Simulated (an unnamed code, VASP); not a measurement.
# Mo16S (S/Mo(110)): VASP beside the unnamed code

Aim: how closely do two programs agree when they are given the same cell, functional and k mesh? The cell is taken from a series of runs on this material, whose earlier steps may have relaxed, scaled, displaced or heated it; both programs get it as it stands. Other levels of theory on this material are compared in a session of their own.

Method: plane waves, with VASP 6.6.1 beside it; PBE, in the unnamed code.

## Step 1: The starting structure

The cell holds 17 atoms: 16 Mo and 1 S. Cell: a = 5.456 Å, b = 5.456 Å, c = 26.752 Å, α = 90.0°, β = 90.0°, γ = 70.5°. Vacuum lies along c.

## Step 2: VASP: single point, PBE

A single point takes one fixed geometry, so differences don't come from the geometry; what else differs is listed under the comparison.

Lines of VASP's logs that name or quote its potential files are left out.

File INCAR:

```
SYSTEM = Mo16S
PREC = Accurate
ENCUT = 400
EDIFF = 1E-06
NELM = 120
ISMEAR = -1
SIGMA = 0.1
LREAL = .FALSE.
ALGO = Normal
GGA = PE
NBANDS = 142
LASPH = .TRUE.
LORBIT = 11
LWAVE = .FALSE.
LCHARG = .FALSE.
ISIF = 2
LDIPOL = .TRUE.
IDIPOL = 3
DIPOL = 0.5 0.5 0.471
LVHAR = .TRUE.
GGA_COMPAT = .FALSE.
NELMDL = -8
KPAR = 4
```

File POSCAR:

```
Mo16S
1.0
    4.4547727214     -3.1500000000      0.0000000000
    4.4547727214      3.1500000000      0.0000000000
    0.0000000000      0.0000000000     26.7520369145
Mo S
16 1
Direct
    0.0000000000      0.0000000000      0.3364229808
    0.2500000000      0.2500000000      0.4196834206
    0.0000000000      0.0000000000      0.5017462158
    0.2482565617      0.2482565617      0.5828700757
    0.0000000000      0.5000000000      0.3364229808
    0.2500000000      0.7500000000      0.4196834206
    0.0000000000      0.5000000000      0.5033804718
    0.2645577254      0.7354422746      0.5813518054
    0.5000000000      0.0000000000      0.3364229808
    0.7500000000      0.2500000000      0.4196834206
    0.5000000000      0.0000000000      0.5033804718
    0.7354422746      0.2645577254      0.5813518054
    0.5000000000      0.5000000000      0.3364229808
    0.7500000000      0.7500000000      0.4196834206
    0.5000000000      0.5000000000      0.4997780991
    0.7517434383      0.7517434383      0.5828700757
    0.0000000000      0.0000000000      0.6437603962
```

File KPOINTS:

```
Automatic mesh
0
Gamma
6 6 1
0 0 0
```

The projector-augmented-wave data sets are Mo_sv and S (PBE family, release 64).

On the command line:

```sh
$ mpirun -np 4 vasp_std
```

Numbers of over 12 decimals in the logs are rounded to 6 here.

Log:

```text
[banner, memory and clock lines left out]
running    4 mpi-ranks, on    1 nodes
 distrk:  each k-point on    1 cores,    4 groups
 distr:  one band on    1 cores,    1 groups

 POSCAR found type information on POSCAR MoS
 POSCAR found :  2 types and      17 ions
|                                                                             |
|               ----> ADVICE to this user running VASP <----                  |
|                                                                             |
|     You have a (more or less) 'large supercell' and for larger cells it     |
|     might be more efficient to use real-space projection operators.         |
|     Therefore, try LREAL= Auto in the INCAR file.                           |
|     Mind: For very accurate calculation, you might also keep the            |
|     reciprocal projection scheme (i.e. LREAL=.FALSE.).                      |
|                                                                             |

 LDA part: xc-table for (Slater+PW92), standard interpolation
 POSCAR, INCAR and KPOINTS ok, starting setup
 FFT: planning ... GRIDC
 FFT: planning ... GRID_SOFT
 FFT: planning ... GRID
 WAVECAR not read
 entering main loop
       N       E                     dE             d eps       ncg     rms          rms(c)
DAV:   1     0.201772780166E+04    0.20177E+04   -0.13398E+05  5156   0.121E+03
DAV:   2    -0.986509035784E+02   -0.21164E+04   -0.20500E+04  4282   0.398E+02
DAV:   3    -0.181558097402E+03   -0.82907E+02   -0.79404E+02  4744   0.647E+01
DAV:   4    -0.185095794758E+03   -0.35377E+01   -0.34520E+01  4896   0.998E+00
DAV:   5    -0.185237761463E+03   -0.14197E+00   -0.14085E+00  4880   0.165E+00
DAV:   6    -0.185244039452E+03   -0.62780E-02   -0.62509E-02  4960   0.302E-01
DAV:   7    -0.185244409098E+03   -0.36965E-03   -0.36863E-03  4200   0.613E-02
DAV:   8    -0.185244438417E+03   -0.29319E-04   -0.29257E-04  4328   0.147E-02    0.556E+01
DAV:   9    -0.184498174280E+03    0.74626E+00   -0.65833E+01  4776   0.273E+01    0.253E+01
DAV:  10    -0.479763990362E+03   -0.29527E+03   -0.19328E+03  5108   0.813E+01    0.832E+01
DAV:  11    -0.244190312890E+03    0.23557E+03   -0.38566E+02  4756   0.424E+01    0.523E+01
DAV:  12    -0.170654504699E+03    0.73536E+02   -0.23788E+02  5232   0.250E+01    0.134E+01
DAV:  13    -0.173175847992E+03   -0.25213E+01   -0.81145E+01  4816   0.142E+01    0.807E+00
DAV:  14    -0.172837194957E+03    0.33865E+00   -0.14569E+01  4824   0.861E+00    0.628E+00
[...]
DAV:  32    -0.172513369775E+03   -0.85566E-04   -0.71210E-06  3376   0.990E-03    0.504E-03
DAV:  33    -0.172513421728E+03   -0.51953E-04   -0.42294E-06  3376   0.515E-03    0.359E-03
DAV:  34    -0.172513450546E+03   -0.28818E-04   -0.11117E-06  2856   0.274E-03    0.205E-03
DAV:  35    -0.172513470946E+03   -0.20400E-04   -0.10758E-06  2856   0.216E-03    0.196E-03
DAV:  36    -0.172513475975E+03   -0.50295E-05   -0.28967E-07  2472   0.186E-03    0.630E-04
DAV:  37    -0.172513477710E+03   -0.17349E-05   -0.77024E-08  2216   0.608E-04    0.435E-04
DAV:  38    -0.172513479501E+03   -0.17906E-05   -0.55004E-08  2192   0.577E-04    0.298E-04
DAV:  39    -0.172513480486E+03   -0.98564E-06   -0.58012E-08  2248   0.431E-04
   1 F= -.17251348E+03 E0= -.17229532E+03  d E =-.436313E+00
```

From OUTCAR (step 2):

```text
ion  position               nearest neighbor table
   1  0.000  0.000  0.336-   6 2.73  10 2.73   9 2.73   5 2.73   5 2.73   9 2.73   2 3.15  14 3.15
                            13 3.15  13 3.15
   2  0.250  0.250  0.420-   5 2.73   9 2.73   6 2.73  10 2.73   6 2.73  10 2.73   7 2.74  11 2.74
                            15 3.09   3 3.13  13 3.15   1 3.15  14 3.15  14 3.15
   3  0.000  0.000  0.502-   6 2.70  10 2.70   8 2.70  12 2.70  11 2.73   7 2.73   7 2.73  11 2.73
                             4 3.10  16 3.10  14 3.13   2 3.13  15 3.15  15 3.15
   4  0.248  0.248  0.583-   7 2.65  11 2.65   8 2.69  12 2.69  17 2.75   8 2.77  12 2.77   3 3.10
                            16 3.15  16 3.15  15 3.16
   5  0.000  0.500  0.336-   2 2.73  14 2.73  13 2.73   1 2.73   1 2.73  13 2.73   6 3.15  10 3.15
                             9 3.15   9 3.15
   6  0.250  0.750  0.420-  15 2.66   3 2.70  13 2.73   1 2.73  14 2.73   2 2.73   2 2.73  14 2.73
                             9 3.15   5 3.15  10 3.15  10 3.15  11 3.16   7 3.16
   7  0.000  0.500  0.503-   4 2.65  16 2.65   3 2.73   3 2.73  15 2.73  15 2.73   2 2.74  14 2.74
                            12 3.05   8 3.05  11 3.15  11 3.15   6 3.16  10 3.16
   8  0.265  0.735  0.581-  17 2.36  15 2.64  16 2.69   4 2.69   3 2.70   4 2.77  16 2.77  12 2.97
                            11 3.05   7 3.05  12 3.33
   9  0.500  0.000  0.336-   2 2.73  14 2.73  13 2.73   1 2.73  13 2.73   1 2.73   6 3.15  10 3.15
                             5 3.15   5 3.15
  10  0.750  0.250  0.420-  15 2.66   3 2.70  13 2.73   1 2.73  14 2.73   2 2.73  14 2.73   2 2.73
                             9 3.15   5 3.15   6 3.15   6 3.15  11 3.16   7 3.16
  11  0.500  0.000  0.503-   4 2.65  16 2.65   3 2.73   3 2.73  15 2.73  15 2.73   2 2.74  14 2.74
                            12 3.05   8 3.05   7 3.15   7 3.15   6 3.16  10 3.16
  12  0.735  0.265  0.581-  17 2.36  15 2.64  16 2.69   4 2.69   3 2.70   4 2.77  16 2.77   8 2.97
                             7 3.05  11 3.05   8 3.33
  13  0.500  0.500  0.336-   6 2.73  10 2.73   9 2.73   5 2.73   9 2.73   5 2.73   2 3.15  14 3.15
                             1 3.15   1 3.15
  14  0.750  0.750  0.420-   5 2.73   9 2.73   6 2.73  10 2.73  10 2.73   6 2.73   7 2.74  11 2.74
                            15 3.09   3 3.13  13 3.15   1 3.15   2 3.15   2 3.15
  15  0.500  0.500  0.500-   8 2.64  12 2.64  10 2.66   6 2.66  11 2.73   7 2.73  11 2.73   7 2.73
                             2 3.09  14 3.09   3 3.15   3 3.15   4 3.16  16 3.16
  16  0.752  0.752  0.583-   7 2.65  11 2.65   8 2.69  12 2.69  17 2.75  12 2.77   8 2.77   3 3.10
                             4 3.15   4 3.15  15 3.16
  17  0.000  0.000  0.644-   8 2.36  12 2.36   4 2.75  16 2.75

  LATTYP: Found a base centered orthorhombic cell.
 ALAT       =     6.3000000000
 B/A-ratio  =     1.4142135623
 C/A-ratio  =     4.2463550658

 Subroutine GETGRP returns: Found  4 space group operations
 (whereof  4 operations were pure point group operations)

The static configuration has the point symmetry C_2v.

 Found     13 irreducible k-points:

   k-points           NKPTS =     13   k-points in BZ     NKDIM =     13   number of bands    NBANDS=    142

   dimension x,y,z NGX =    36 NGY =   36 NGZ =  180
   dimension x,y,z NGXF=    72 NGYF=   72 NGZF=  360

   ENCUT  =  400.0 eV  29.40 Ry    5.42 a.u.   8.90  8.90 43.63*2*pi/ulx,y,z

   NELECT =     230.0000    total number of electrons

 k-points in reciprocal lattice and weights: Automatic mesh
   0.00000000  0.00000000  0.00000000       0.028
   0.16666667 -0.00000000  0.00000000       0.111
   0.33333333 -0.00000000  0.00000000       0.111
   0.50000000 -0.00000000  0.00000000       0.056
   0.16666667  0.16666667  0.00000000       0.056
   0.33333333  0.16666667  0.00000000       0.111
   0.50000000  0.16666667  0.00000000       0.111
  -0.33333333  0.16666667  0.00000000       0.111
  -0.16666667  0.16666667  0.00000000       0.056
   0.33333333  0.33333333  0.00000000       0.056
   0.50000000  0.33333333  0.00000000       0.111
  -0.33333333  0.33333333  0.00000000       0.056
   0.50000000  0.50000000  0.00000000       0.028

 dipolmoment           0.000000      0.000000      0.010731 electrons x Angstroem

 average (electrostatic) potential at core
       1 -80.2946       2 -80.4648       3 -80.4708       4 -80.3502       5 -80.2843
       6 -80.4736       7 -80.4390       8 -80.4158       9 -80.2843      10 -80.4736
      11 -80.4390      12 -80.4158      13 -80.3004      14 -80.4648      15 -80.4050
      16 -80.3502      17 -90.8653

 E-fermi :   1.4038

 k-point     1 :       0.0000    0.0000    0.0000
  band No.  band energies     occupation
    ...
    105       0.3263      1.99996
    106       0.4371      1.99987
    107       0.5841      1.99945
    108       0.7042      1.99817
    109       0.9180      1.98458
    110       1.6859      0.11238
    111       1.7709      0.04964
    112       1.7756      0.04742
    113       2.1314      0.00138
    114       2.2051      0.00066
    ...

 k-point     2 :       0.1667   -0.0000    0.0000
  band No.  band energies     occupation
    ...
    107       0.3384      1.99995
    108       0.6001      1.99935
    109       0.6345      1.99909
    110       1.3388      1.31405
    111       1.4894      0.59619
    112       1.6446      0.16507
    113       1.8334      0.02686
    114       1.9305      0.01026
    115       2.0231      0.00408
    116       2.1827      0.00083
    ...

 k-point     3 :       0.3333   -0.0000    0.0000
  band No.  band energies     occupation
    ...
    111       0.8926      1.98803
    112       0.9166      1.98480
    113       1.0605      1.93741
    114       1.1234      1.88572
    115       1.4712      0.67518
    116       1.6162      0.21346
    117       1.8261      0.02887
    118       1.9723      0.00677
    119       2.0760      0.00241
    120       2.1213      0.00153
    ...

  Total       -9.0826243     -5.8635700      2.0309067      0.0000000      0.0000000      0.0000000
  in kB      -19.3820173    -12.5126629      4.3338872      0.0000000      0.0000000      0.0000000
  external PRESSURE =      -9.1869310 kB  Pullay stress =       0.0000000 kB

  energy-cutoff  :      400.00
  volume of cell :      750.80
      direct lattice vectors                 reciprocal lattice vectors
     4.454772721 -3.150000000  0.000000000     0.112239172 -0.158730159  0.000000000
     4.454772721  3.150000000  0.000000000     0.112239172  0.158730159  0.000000000
     0.000000000  0.000000000 26.752036914     0.000000000  0.000000000  0.037380331

 POSITION                                       TOTAL-FORCE (eV/Angst)
 -----------------------------------------------------------------------------------
      0.00000      0.00000      9.00000        -0.000000      0.000000      0.322917
      2.22739      0.00000     11.22739        -0.115993      0.000000     -1.008898
      0.00000      0.00000     13.42273        -0.000000      0.000000      0.014373
      2.21185      0.00000     15.59296         0.046637      0.000000      0.329250
      2.22739      1.57500      9.00000        -0.000000      0.000000      0.560298
      4.45477      1.57500     11.22739        -0.000000     -0.021069     -0.670426
      2.22739      1.57500     13.46645        -0.000000      0.000000     -0.030709
      4.45477      1.48329     15.55234        -0.000000     -0.079334      0.243731
      2.22739     -1.57500      9.00000        -0.000000      0.000000      0.560298
      4.45477     -1.57500     11.22739        -0.000000      0.021069     -0.670426
      2.22739     -1.57500     13.46645        -0.000000     -0.000000     -0.030709
      4.45477     -1.48329     15.55234        -0.000000      0.079334      0.243731
      4.45477      0.00000      9.00000        -0.000000      0.000000      0.356265
      6.68216      0.00000     11.22739         0.115993      0.000000     -1.008898
      4.45477      0.00000     13.37008         0.000000      0.000000     -0.022516
      6.69769      0.00000     15.59296        -0.046637      0.000000      0.329250
      0.00000      0.00000     17.22190        -0.000000      0.000000      0.482470
 -----------------------------------------------------------------------------------
    total drift:                                0.000000      0.000000      0.001807

  FREE ENERGIE OF THE ION-ELECTRON SYSTEM (eV)
  ---------------------------------------------------
  free  energy   TOTEN  =      -172.5134804862 eV

  energy  without entropy=     -172.0771677828  energy(sigma->0) =     -172.29532413

 vacuum level on the upper side and lower side of the slab         6.141         6.073

 total charge
# of ion       s       p       d       tot
------------------------------------------
    1        2.373   6.130   3.878  12.381
    2        2.379   6.203   3.914  12.496
    3        2.384   6.213   3.933  12.530
    4        2.364   6.145   3.939  12.448
    5        2.372   6.130   3.879  12.381
    6        2.383   6.206   3.927  12.517
    7        2.385   6.214   3.944  12.543
    8        2.377   6.191   3.953  12.520
    9        2.372   6.130   3.879  12.381
   10        2.383   6.206   3.927  12.517
   11        2.385   6.214   3.944  12.543
   12        2.377   6.191   3.953  12.520
   13        2.372   6.131   3.876  12.379
   14        2.379   6.203   3.914  12.496
   15        2.397   6.217   3.977  12.591
   16        2.364   6.145   3.939  12.448
   17        1.351   2.346   0.000   3.697
--------------------------------------------------
tot         39.397 101.215  62.776 203.387

[... 3 further parts left out ...]
```

(Continued in part 2 of 2.)

[Lines on the potential files, build, host, timing and source positions are cut from VASP's logs without a mark.]

[Logs are printed without paths, hosts, clocks, repeated set-up lines and the standing remarks that a program may print on its own settings, such as how far it seeks lower states.]

[Hosts, paths, dates, database ids (printed as entryN), source tags and the programs' standing remarks are cut or masked in the printed files.]

[VASP runs that did not converge can be left out without a line of their own.]
